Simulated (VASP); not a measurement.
# InCNH₂: constrained RPA: how the levels kept from screening move one pair's Coulomb integrals

InCNH₂, molecule in box, 5 atoms in the cell. PBE, constrained RPA for the effective Coulomb interaction; PAW potentials N_GW, C_GW, In_d_GW, H_GW (PBE set).

Room added around the molecule (Å): 8; Target states: HOMO and LUMO; Empty bands asked for: 406; Cutoff of the response function (eV): 80.

## Input

INCAR.step1:
```
ALGO = Normal ; EDIFF = 1E-7
ENCUT = 420 ; GGA = PE
ISMEAR = -1 ; LASPH = True
LCHARG = False ; LWAVE = True
NELM = 150 ; PREC = Accurate
SIGMA = 0.02
```

INCAR.step2, as INCAR.step1 but for:
```
- NELM = 150
+ LOPTICS = True
+ NBANDS = 418
+ NELM = 40
+ NELMIN = 12
```

INCAR.step3:
```
ALGO = CRPA ; ENCUT = 420
ENCUTGW = 80 ; GGA = PE
ISMEAR = -1 ; LASPH = True
LCHARG = False ; LOCALIZED_BASIS = BLOCH
LWAVE = False ; NBANDS = 420
NTARGET_STATES = 12 13 ; PREC = Accurate
PRECFOCK = Fast ; SIGMA = 0.02
```

INCAR.step4, as INCAR.step3 but for:
```
+ NCRPA_BANDS = 12 13
```

INCAR.step5 to INCAR.step6 change the same tag again: NCRPA_BANDS = 11 12 13 14, 10 11 12 13 14 15.

KPOINTS:
```
k-points
0
Gamma
  1 1 1
```

POSCAR:
```
InH2CN
1.0
    9.9000000000      0.0000000000      0.0000000000
    0.0000000000     11.8800000000      0.0000000000
    0.0000000000      0.0000000000     11.4700000000
N C In H
1 1 1 2
Direct
    0.5218838300      0.3368013400      0.6514341700
    0.5155505000      0.4109680200      0.5866477700
    0.5038535300      0.5482323300      0.4667785600
    0.4039343400      0.5235437700      0.3485658300
    0.5960656600      0.6631986600      0.5061508300
```

Commands (each step's output is kept before the next begins):
```
cat potpaw_PBE.64/N_GW/POTCAR potpaw_PBE.64/C_GW/POTCAR potpaw_PBE.64/In_d_GW/POTCAR potpaw_PBE.64/H_GW/POTCAR > POTCAR
cp INCAR.step1 INCAR
mpirun -np 4 vasp_std > vasp.out
cp INCAR.step2 INCAR
mpirun -np 4 vasp_std > vasp.out
cp INCAR.step3 INCAR
mpirun -np 4 vasp_std > vasp.out
rm WFULL*.tmp
cp INCAR.step4 INCAR
mpirun -np 4 vasp_std > vasp.out
rm WFULL*.tmp
cp INCAR.step5 INCAR
mpirun -np 4 vasp_std > vasp.out
rm WFULL*.tmp
cp INCAR.step6 INCAR
mpirun -np 4 vasp_std > vasp.out
```

## Result

- Smallest screened Coulomb mean in the table (eV): 6.21
- Largest (eV): 6.26

The same integrals with different levels kept from screening:

| Transitions left out of the screening | Number of target states | Screened Coulomb mean (eV) | Screened exchange between states (eV) | Bare exchange between states (eV) |
|---|---|---|---|---|
| nothing | 2 | 6.21 | 0.11 | 0.16 |
| HOMO and LUMO (bands 12 to 13) | 2 | 6.21 | 0.12 | 0.16 |
| HOMO-1 to LUMO+1 (bands 11 to 14) | 2 | 6.23 | 0.12 | 0.16 |
| HOMO-2 to LUMO+2 (bands 10 to 15) | 2 | 6.26 | 0.12 | 0.16 |

Target levels:

| Band | Energy (eV) | Occupation |
|---|---|---|
| 12 | -7.45 | 1.00 |
| 13 | -3.05 | 0.00 |

Limits: another level lies only 0.06 eV from the targets, so small changes of the settings can swap it in.

VASP 6.6.1 took 213 s on 4 cores (AMD EPYC 7R43 (Zen 3)), a shared host.
